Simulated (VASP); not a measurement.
Computed with PBE GGA with D3 dispersion (Becke-Johnson damping), VASP's PBE PAW potentials (set 64) (plane waves; VASP).

Input for VASP

### INCAR
```
ALGO = Normal
EDIFF = 1E-7
ENCUT = 520
GGA = PE
ICHARG = 11
ISMEAR = 0
IVDW = 12
LASPH = T
LCHARG = F
LMAXMIX = 6
LORBIT = 11
LREAL = F
LWAVE = F
NELM = 100
PREC = Accurate
SIGMA = 0.05
SYSTEM = HfC
```

KPOINTS:
```
k-points along high-symmetry lines
15
Line-mode
Reciprocal
  0.000000   0.000000   0.000000 ! GAMMA
  0.500000   0.000000   0.500000 ! X

  0.500000   0.000000   0.500000 ! X
  0.625000   0.250000   0.625000 ! U

  0.375000   0.375000   0.750000 ! K
  0.000000   0.000000   0.000000 ! GAMMA

  0.000000   0.000000   0.000000 ! GAMMA
  0.500000   0.500000   0.500000 ! L

  0.500000   0.500000   0.500000 ! L
  0.500000   0.250000   0.750000 ! W

  0.500000   0.250000   0.750000 ! W
  0.500000   0.000000   0.500000 ! X
```

POSCAR:
```
HfC
1
    0.0000000000     2.3082784210     2.3082784210
    2.3082784210    -0.0000000000     2.3082784210
    2.3082784210     2.3082784210     0.0000000000
Hf C
1 1
Direct
  0.0000000000   0.0000000000   0.0000000000
  0.5000000000   0.5000000000   0.5000000000
```

POTCAR, in this order: Hf_pv C (PBE.64 set). Program: vasp_std. Read from the step before: CHGCAR.

What VASP printed:

### OSZICAR
```
       N       E                     dE             d eps       ncg     rms          rms(c)
DAV:   1     0.261057841704E+02    0.26106E+02   -0.78688E+03  1980   0.121E+03
DAV:   2    -0.164491316247E+02   -0.42555E+02   -0.40303E+02  2556   0.214E+02
DAV:   3    -0.179909730005E+02   -0.15418E+01   -0.14865E+01  2591   0.299E+01
DAV:   4    -0.180121453449E+02   -0.21172E-01   -0.21081E-01  2332   0.329E+00
DAV:   5    -0.180124921660E+02   -0.34682E-03   -0.34673E-03  2617   0.345E-01
DAV:   6    -0.180125046010E+02   -0.12435E-04   -0.12434E-04  2464   0.431E-02
DAV:   7    -0.180125049017E+02   -0.30064E-06   -0.30050E-06  2593   0.606E-03
DAV:   8    -0.180125049116E+02   -0.99456E-08   -0.10432E-07  1921   0.938E-04
   1 F= -.18745147E+02 E0= -.18744760E+02  d E =-.775148E-03
```

### OUTCAR
```
 val. band max:        6.4380348185   @ k =   0.5625   0.1250   0.5625

 cond. band min:       6.4987578048   @ k =   0.0714   0.0714   0.0714



 k-point     1 :       0.0000    0.0000    0.0000
  band No.  band energies     occupation
      1     -23.3453      2.00000
      2     -23.3453      2.00000
      3     -23.3453      2.00000
      4      -6.2972      2.00000
      5       7.1338      0.00000
      6       7.1338      0.00000
      7       7.1338      0.00000
      8       7.5190      0.00000
      9       7.5190      0.00000
     10       7.5190      0.00000
     11       9.5798      0.00000

 k-point     2 :       0.0357    0.0000    0.0357
  band No.  band energies     occupation
      1     -23.3547      2.00000
      2     -23.3485      2.00000
      3     -23.3485      2.00000
      4      -6.2527      2.00000
      5       6.7136      0.00000
      6       6.8545      0.00000
      7       6.8545      0.00000
      8       7.4531      0.00000
      9       7.8625      0.00000
     10       7.8625      0.00000
     11       9.6001      0.00000

 k-point     3 :       0.0714    0.0000    0.0714
  band No.  band energies     occupation
      1     -23.3820      2.00000
      2     -23.3579      2.00000
      3     -23.3579      2.00000
      4      -6.1221      2.00000
      5       5.8793      2.00000
      6       6.5071      0.13064
      7       6.5071      0.13064
      8       7.2666      0.00000
      9       8.4000      0.00000
     10       8.4000      0.00000
     11       9.6604      0.00000

 k-point     4 :       0.1071    0.0000    0.1071
  band No.  band energies     occupation
      1     -23.4253      2.00000
      2     -23.3730      2.00000
      3     -23.3730      2.00000
      4      -5.9141      2.00000
      5       4.9896      2.00000
      6       6.2168      2.00000
      7       6.2168      2.00000
      8       6.9877      0.00000
      9       8.9986      0.00000
     10       8.9986      0.00000
...
```

The density is held fixed in this step, so its total energy and stress have no physical meaning. Unless said otherwise, spin-orbit coupling is left out, though it shifts the bands of the heavy elements here.

The compound is HfC in the rock salt structure. It was relaxed first. It is a metal here: bands cross the Fermi level, so the printed band maximum and minimum don't bound a gap. The occupations follow from the k-points on the path alone, not from a regular mesh.
